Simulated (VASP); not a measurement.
# BiCH₃Cl₂: constrained RPA: how the levels kept from screening move one pair's Coulomb integrals

BiCH₃Cl₂, molecule in box, 7 atoms in the cell. PBE, constrained RPA for the effective Coulomb interaction; PAW potentials C_GW, Bi_d_GW, Cl_GW, H_GW (PBE set).

Room added around the molecule (Å): 8; Target states: HOMO and LUMO; Empty bands asked for: 423; Cutoff of the response function (eV): 80.

## Input

INCAR.step1:
```
SYSTEM = BiH3CCl2
ENCUT = 420 ; PREC = Accurate
ISMEAR = -1 ; SIGMA = 0.02
LASPH = .True. ; EDIFF = 1E-7
GGA = PE ; ALGO = Normal
NELM = 150 ; LWAVE = .True.
LCHARG = .False.
```

INCAR.step2, as INCAR.step1 but for:
```
- NELM = 150
+ NELM = 40
+ NELMIN = 12
+ NBANDS = 442
+ LOPTICS = .True.
```

INCAR.step3:
```
SYSTEM = BiH3CCl2
ENCUT = 420 ; PREC = Accurate
ISMEAR = -1 ; SIGMA = 0.02
LASPH = .True. ; GGA = PE
ALGO = CRPA ; NBANDS = 444
ENCUTGW = 80 ; PRECFOCK = Fast
LOCALIZED_BASIS = BLOCH ; LWAVE = .False.
LCHARG = .False. ; NTARGET_STATES = 19 20
```

INCAR.step4, as INCAR.step3 but for:
```
+ NCRPA_BANDS = 19 20
```

INCAR.step5 to INCAR.step6 change the same tag again: NCRPA_BANDS = 18 19 20 21, 17 18 19 20 21 22.

KPOINTS:
```
k-points
0
Gamma
  1 1 1
```

POSCAR:
```
BiH3CCl2
1.0
   11.1700000000      0.0000000000      0.0000000000
    0.0000000000     11.9400000000      0.0000000000
    0.0000000000      0.0000000000     10.5400000000
C Bi Cl H
1 1 2 3
Direct
    0.4430573000      0.6022403700      0.4876138600
    0.4268889900      0.4353726900      0.5812760900
    0.6419113800      0.4215284800      0.6205265700
    0.4168531800      0.3352051900      0.3794734300
    0.3580886200      0.6230276400      0.4424241000
    0.4663339300      0.6647948100      0.5588472500
    0.5137287300      0.5955402000      0.4168927900
```

Commands (each step's output is kept before the next begins):
```
cat potpaw_PBE.64/C_GW/POTCAR potpaw_PBE.64/Bi_d_GW/POTCAR potpaw_PBE.64/Cl_GW/POTCAR potpaw_PBE.64/H_GW/POTCAR > POTCAR
cp INCAR.step1 INCAR
mpirun -np 4 vasp_std > vasp.out
cp INCAR.step2 INCAR
mpirun -np 4 vasp_std > vasp.out
cp INCAR.step3 INCAR
mpirun -np 4 vasp_std > vasp.out
rm WFULL*.tmp
cp INCAR.step4 INCAR
mpirun -np 4 vasp_std > vasp.out
rm WFULL*.tmp
cp INCAR.step5 INCAR
mpirun -np 4 vasp_std > vasp.out
rm WFULL*.tmp
cp INCAR.step6 INCAR
mpirun -np 4 vasp_std > vasp.out
```

## Result

- Smallest screened Coulomb mean in the table (eV): 5.56
- Largest (eV): 5.60

The same integrals with different levels kept from screening:

| Transitions left out of the screening | Number of target states | Screened Coulomb mean (eV) | Screened exchange between states (eV) | Bare exchange between states (eV) |
|---|---|---|---|---|
| nothing | 2 | 5.56 | 0.15 | 0.29 |
| HOMO and LUMO (bands 19 to 20) | 2 | 5.56 | 0.17 | 0.29 |
| HOMO-1 to LUMO+1 (bands 18 to 21) | 2 | 5.57 | 0.17 | 0.29 |
| HOMO-2 to LUMO+2 (bands 17 to 22) | 2 | 5.60 | 0.17 | 0.29 |

Target levels:

| Band | Energy (eV) | Occupation |
|---|---|---|
| 19 | -6.09 | 1.00 |
| 20 | -2.12 | 0.00 |

VASP 6.6.1 took 249 s on 4 cores (Intel Xeon Platinum 8488C (Sapphire Rapids)), a shared host.
